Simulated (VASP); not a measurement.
A cell of SiC (zinc blende) near equilibrium:

```yaml
crystal:
  lattice:
    - [0.00000, 2.18970, 2.18970]
    - [2.18970, 0.00000, 2.18970]
    - [2.18970, 2.18970, 0.00000]
  atoms:
    - { symbol: Si, position: [0.00000, 0.00000, 0.00000] }
    - { symbol: C, position: [0.25000, 0.25000, 0.25000] }
```

Calculation: PBE GGA, VASP's PBE PAW potentials (set 64) (plane waves; VASP 6.6.1).

| run | ΔE (meV/atom) | σxx | σyy | σzz | largest shear component, with its sign (GPa) | gap (eV) |
|---|---|---|---|---|---|---|
| as it is | 0.0 | -0.14 | -0.14 | -0.14 | 0.00 | 1.37 |
| after one change | 5.0 | -2.45 | -2.45 | -7.71 | 0.00 | 1.29 |
Stress is in GPa, positive when the cell is compressed; gaps are those on the k-mesh, and 0.00 means metallic.

Question: Name the change that produced these shifts.
A. isotropic strain of -1.0 %
B. uniaxial strain of +2.0 % along z
C. uniaxial strain of +0.5 % along y
D. biaxial strain of +1.5 % in the xy plane

Answer: B, uniaxial strain of +2.0 % along z

The compound is SiC in the zinc blende structure.
